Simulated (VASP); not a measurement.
# Si, surface energy: which settings are enough?

Si, slab, 10 atoms in the cell. RPBE; PAW potentials Si (PBE set). VASP 6.6.1.

Wanted: surface energy within 0.02 J/m²; top spacing change within 0.8 % of the bulk spacing; face levels within 0.05 eV.

Crystal: Si, Fd-3m; Vacuum (Å): 12; k-point spacing in the plane (1/Å): 0.35; Face: (1 1 1).

Face levels: vacuum level at each face, counted from the Fermi level.

The series start from free planes on each face: 2; EDIFFG: -0.02; ionic algorithm: IBRION 2; LREAL: .FALSE.; Cutoff ENCUT (eV): 320; atomic planes: 6. Each series keeps the choices made before it, and each single choice may use up half of a tolerance. Times cover all steps of a run.

## Free planes on each face

| Free planes on each face | Surface energy (J/m²) | Top spacing change (% of the bulk spacing) | Face levels, largest deviation (eV) | Time (s) |
|---|---|---|---|---|
| 1 | 1.394 | -12.95 | 0.046 | 74 |
| 2 | 1.377 | -13.89 | 0.024 | 63 |
| all (reference) | 1.375 | -13.40 | 0.000 | 75 |

Chosen: all; the one before it in the list is off by more than half of the tolerance.

## EDIFFG

| EDIFFG | Surface energy (J/m²) | Top spacing change (% of the bulk spacing) | Face levels, largest deviation (eV) | Time (s) |
|---|---|---|---|---|
| -0.1 | 1.375 | -12.55 | 0.007 | 76 |
| -0.05 | 1.375 | -13.40 | 0.004 | 80 |
| -0.02 | 1.375 | -13.40 | 0.004 | 75 |
| -0.005 (reference) | 1.375 | -13.55 | 0.000 | 88 |

Chosen: -0.05, the loosest value from which every tighter one stays within half of the tolerance.

## Ionic algorithm

| Ionic algorithm | Surface energy (J/m²) | Top spacing change (% of the bulk spacing) | Face levels, largest deviation (eV) | Time (s) |
|---|---|---|---|---|
| IBRION 2 | 1.375 | -13.40 | 0.000 | 80 |
| IBRION 1 | 1.375 | -13.59 | 0.008 | 69 |
| IBRION 1, MAXMIX 40 | 1.375 | -13.59 | 0.004 | 72 |
| IBRION 2, POTIM 0.2 | 1.375 | -13.76 | 0.003 | 77 |
| IBRION 3 | 1.375 | -13.67 | 0.008 | 133 |

Chosen: IBRION 2; no other choice that stays within half of the tolerance saves 30 % of the time.

## LREAL

| LREAL | Surface energy (J/m²) | Top spacing change (% of the bulk spacing) | Face levels, largest deviation (eV) | Time (s) |
|---|---|---|---|---|
| .FALSE. | 1.375 | -13.40 | 0.000 | 80 |
| Auto | 1.375 | -13.45 | 0.000 | 86 |

Chosen: .FALSE..

## Cutoff ENCUT (eV)

| Cutoff ENCUT (eV) | Surface energy (J/m²) | Top spacing change (% of the bulk spacing) | Face levels, largest deviation (eV) | Time (s) |
|---|---|---|---|---|
| 240 | 1.373 | -13.23 | 0.001 | 39 |
| 280 | 1.375 | -13.31 | 0.000 | 56 |
| 320 | 1.375 | -13.40 | 0.000 | 80 |
| 370 (reference) | 1.375 | -13.43 | 0.000 | 87 |

Chosen: 240.

## Atomic planes

| Atomic planes | Surface energy (J/m²) | Top spacing change (% of the bulk spacing) | Face levels, largest deviation (eV) | Time (s) |
|---|---|---|---|---|
| 4 | 1.171 | -15.33 | 0.225 | 39 |
| 6 | 1.373 | -13.23 | 0.132 | 39 |
| 8 | 1.471 | -17.39 | 0.013 | 104 |
| 10 (reference) | 1.492 | -18.55 | 0.000 | 136 |

Chosen: 10; the next looser run is off by more than half of the tolerance, so convergence isn't shown beyond this value.

## All choices together

| Input | Surface energy (J/m²) | Top spacing change (% of the bulk spacing) | Face levels, largest deviation (eV) | Time (s) |
|---|---|---|---|---|
| program defaults, 7 A of vacuum, k spacing 0.5 1/A (naive) | 1.470 | -13.55 | 0.102 | 10 |
| chosen settings | 1.489 | -19.85 | 0.006 | 206 |
| reference settings throughout | 1.489 | -20.00 | 0.000 | 278 |

The chosen settings stay within the tolerance of the reference run, but the reference itself isn't shown to be converged in: atomic planes.

Values of the reference run: Face levels: 4.564, 4.564 eV.

2 cheaper combinations failed this check first and made the worst setting one step tighter.

## The input

INCAR.step1:
```
PREC     = Accurate       # precision mode
ENCUT    = 280            # plane-wave cutoff, eV
EDIFF    = 1E-6           # SCF threshold, eV
ISMEAR   = 0              # smearing method
SIGMA    = 0.05           # smearing width, eV
LREAL    = False          # projectors in reciprocal space
LASPH    = True           # aspherical terms in the spheres
ALGO     = Normal         # electronic algorithm
NELM     = 120            # most SCF steps
LWAVE    = False          # write WAVECAR
LCHARG   = False          # write CHGCAR
GGA      = RP             # functional
KPAR     = 4             
```

INCAR.step3, as INCAR.step1 but for:
```
+ LVHAR = True
+ LVACPOTAV = True
+ LDIPOL = True
+ IDIPOL = 3
+ DIPOL = 0.5 0.5 0.5
+ AMIN = 0.01
+ IBRION = 2
+ NSW = 80
+ EDIFFG = -0.02
+ ISIF = 2
```

KPOINTS.step1:
```
Automatic mesh
0
Gamma
  6 6 17
  0 0 0
```

KPOINTS.step2:
```
Automatic mesh
0
Gamma
  6 6 1
  0 0 0
```

POSCAR.step1:
```
Si
1.0
    3.8867402987      0.0000000000      0.0000000000
   -1.9433701494      3.3660158367      0.0000000000
    1.9433701494      1.1220052789      3.1735101648
Si
2
Direct
    0.0000000000      0.0000000000      0.0000000000
    0.5000000000      0.7500000000      0.7500000000
```

POSCAR.step2:
```
Si
1.0
    3.8867402987      0.0000000000      0.0000000000
   -1.9433701494      3.3660158367      0.0000000000
    0.0000000000      0.0000000000     25.4874182015
Si
10
Direct
    0.4166666667      0.2083333333      0.2665384735
    0.7500000000      0.8750000000      0.2354102700
    0.0833333334      0.5416666667      0.3910512876
    0.4166666667      0.2083333333      0.3599230841
    0.7500000000      0.8750000000      0.5155641018
    0.0833333334      0.5416666667      0.4844358982
    0.4166666667      0.2083333333      0.6400769159
    0.7500000001      0.8750000000      0.6089487124
    0.0833333334      0.5416666667      0.7645897300
    0.4166666667      0.2083333333      0.7334615265
```

Commands (each step's output is kept before the next begins):
```
cat potpaw_PBE.64/Si/POTCAR > POTCAR
cp INCAR.step1 INCAR
cp KPOINTS.step1 KPOINTS
cp POSCAR.step1 POSCAR
mpirun -np 4 vasp_std > vasp.out
rm WAVECAR CHG
cp KPOINTS.step2 KPOINTS
cp POSCAR.step2 POSCAR
mpirun -np 4 vasp_std > vasp.out
rm WAVECAR CHG
cp INCAR.step3 INCAR
mpirun -np 4 vasp_std > vasp.out
```

The chosen input took VASP 6.6.1 206 s on 4 cores (Intel Xeon Platinum 8259CL @ 2.50GHz (Skylake/Cascade Lake)), a shared host.
